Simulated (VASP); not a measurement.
These are PBEsol GGA, VASP's PBE PAW potentials (set 64) (plane waves; VASP) values and carry that method's errors.

The input files of a VASP run:

File POSCAR:
```
HfGe2
1
    1.8930500000    -7.4878400000     0.0000000000
    1.8930500000     7.4878400000     0.0000000000
    0.0000000000     0.0000000000     3.7528000000
Hf Ge
2 4
Direct
  0.1061300000   0.8938700000   0.2500000000
  0.8938700000   0.1061300000   0.7500000000
  0.4404200000   0.5595800000   0.2500000000
  0.5595800000   0.4404200000   0.7500000000
  0.2501500000   0.7498500000   0.7500000000
  0.7498500000   0.2501500000   0.2500000000
```

### INCAR
```
# general
SYSTEM  = HfGe2
PREC    = Accurate
ENCUT   = 300
LREAL   = .False.
LASPH   = .True.

# electronic loop
EDIFF   = 1E-6
NELM    = 100
ALGO    = Normal
LMAXMIX = 6

# smearing
ISMEAR  = -1
SIGMA   = 0.1

# functional
GGA     = PS

# ions
ISIF    = 2

# output
LWAVE   = .False.
LCHARG  = .False.
```

### KPOINTS
```
kpoints
0
G
 4 4 4
```

POTCAR, in this order: Hf_pv Ge_d (PBE.64 set). Program: vasp_std.

Output

File OSZICAR:
```
       N       E                     dE             d eps       ncg     rms          rms(c)
DAV:   1     0.633844374590E+03    0.63384E+03   -0.27296E+04  2282   0.312E+03
DAV:   2     0.631564816710E+02   -0.57069E+03   -0.55688E+03  1890   0.723E+02
DAV:   3    -0.399750021693E+02   -0.10313E+03   -0.10106E+03  2127   0.190E+02
DAV:   4    -0.455057182424E+02   -0.55307E+01   -0.54594E+01  2300   0.485E+01
DAV:   5    -0.456124038697E+02   -0.10669E+00   -0.10630E+00  2244   0.700E+00    0.577E+01
DAV:   6    -0.442372810930E+02    0.13751E+01   -0.39099E+00  2471   0.654E+00    0.358E+01
DAV:   7    -0.441098222696E+02    0.12746E+00   -0.16283E+00  2269   0.852E+00    0.383E+00
DAV:   8    -0.440641239950E+02    0.45698E-01   -0.27257E-01  2346   0.338E+00    0.180E+00
DAV:   9    -0.440605651115E+02    0.35589E-02   -0.76579E-02  2244   0.186E+00    0.551E-01
DAV:  10    -0.440595777410E+02    0.98737E-03   -0.12218E-02  2362   0.927E-01    0.356E-01
DAV:  11    -0.440595395022E+02    0.38239E-04   -0.12604E-03  2388   0.373E-01    0.122E-01
DAV:  12    -0.440595264368E+02    0.13065E-04   -0.16113E-04  2378   0.109E-01    0.423E-02
DAV:  13    -0.440595278942E+02   -0.14574E-05   -0.89463E-06  2143   0.213E-02    0.994E-03
DAV:  14    -0.440595279595E+02   -0.65342E-07   -0.11297E-06  1325   0.150E-02
   1 F= -.44059528E+02 E0= -.44020619E+02  d E =-.778188E-01
```

File OUTCAR:
```
------------------------ aborting loop because EDIFF is reached ----------------------------------------
  FORCE on cell =-STRESS in cart. coord.  units (eV):
  Direction    XX          YY          ZZ          XY          YZ          ZX
  --------------------------------------------------------------------------------------
  Total       -1.0435798     -4.1266362     -1.1789168      0.0000000      0.0000000      0.0000000
  in kB      -15.7156447    -62.1445015    -17.7537333      0.0000000      0.0000000      0.0000000
  external PRESSURE =     -31.8712932 kB  Pullay stress =       0.0000000 kB
  volume of cell :      106.39
      direct lattice vectors                 reciprocal lattice vectors
     1.893050000 -7.487840000  0.000000000     0.264124033 -0.066774931  0.000000000
     1.893050000  7.487840000  0.000000000     0.264124033  0.066774931  0.000000000
     0.000000000  0.000000000  3.752800000     0.000000000  0.000000000  0.266467704
  FREE ENERGIE OF THE ION-ELECTRON SYSTEM (eV)
  ---------------------------------------------------
  free  energy   TOTEN  =       -44.0595279595 eV

  energy  without entropy=      -43.9817091571  energy(sigma->0) =      -44.02061856
```
(Selected blocks of OUTCAR.)

At this cut-off the stress carries a Pulay error, which pulls relaxed volumes low.

The structure comes from a computed database's HfGe2 entry; how it stands against other phases isn't given here. The cell was not relaxed at this level. The k-mesh is coarse (spacing up to 0.43 per Å, 2π included), so the numbers may not be converged in it.
